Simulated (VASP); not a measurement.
These are LDA (Ceperley-Alder, Perdew-Zunger) with spin-orbit coupling, VASP's LDA PAW potentials (set 64) (plane waves; VASP) values and carry that method's errors.

VASP ran on this input.

POSCAR:
```
CsBr
4.9718460
  0.0000000000   0.7071068354   0.7071068354
  0.7071068354   0.0000000000   0.7071068354
  0.7071068354   0.7071068354   0.0000000000
Cs Br
1 1
Cartesian
  0.0000000000   0.0000000000   0.0000000000
  0.7071068354   0.7071068354   0.7071068354
```

### INCAR
```
# general
SYSTEM     = CsBr
PREC       = Accurate
ENCUT      = 400
LREAL      = .False.
LASPH      = .True.

# electronic loop
EDIFF      = 1E-6
NELM       = 100
ALGO       = Normal
LMAXMIX    = 4

# smearing
ISMEAR     = 0
SIGMA      = 0.05

# functional
GGA_COMPAT = .False.

# spin
MAGMOM     = 0 0 0 0 0 0
LSORBIT    = .True.

# output
LWAVE      = .False.
LCHARG     = .False.
```

**KPOINTS_OPT**
```
k-points along high-symmetry lines
8
Line-mode
Reciprocal
  0.000000   0.000000   0.000000 ! GAMMA
  0.500000   0.000000   0.500000 ! X

  0.500000   0.000000   0.500000 ! X
  0.625000   0.250000   0.625000 ! U

  0.375000   0.375000   0.750000 ! K
  0.000000   0.000000   0.000000 ! GAMMA

  0.000000   0.000000   0.000000 ! GAMMA
  0.500000   0.500000   0.500000 ! L

  0.500000   0.500000   0.500000 ! L
  0.500000   0.250000   0.750000 ! W

  0.500000   0.250000   0.750000 ! W
  0.500000   0.000000   0.500000 ! X
```

**KPOINTS**
```
Automatic mesh
0
Gamma
6 6 6
0 0 0
```

POTCAR, in this order: Cs_sv Br (LDA.64 set). Program: vasp_ncl.

Problem. Estimate the energy per atom (σ→0), band gap (over mesh and band path).

Solution. 
```json
{
 "energy per atom (σ→0)": "-3.453 eV/atom",
 "band gap (over mesh and band path)": "4.02 eV"
}
```

OSZICAR:
```
...
DAV:   9    -0.690575859647E+01   -0.72056E-03   -0.17428E-03   864   0.321E-01    0.918E-02
DAV:  10    -0.690583194571E+01   -0.73349E-04   -0.48242E-04   952   0.109E-01    0.456E-02
DAV:  11    -0.690588413186E+01   -0.52186E-04   -0.58314E-05   816   0.524E-02    0.713E-03
DAV:  12    -0.690588503795E+01   -0.90609E-06   -0.19736E-06   872   0.871E-03
   1 F= -.69058850E+01 E0= -.69058850E+01  d E =-.164174E-14  mag=     0.0000     0.0000     0.0000
       N       E                     dE             ncg
       N       E                     dE             ncg
       N       E                     dE             ncg
```

The structure comes from a computed database's CsBr entry (Fm-3m); how it stands against other phases isn't given here. It was relaxed first, which changed the volume by -11 %.
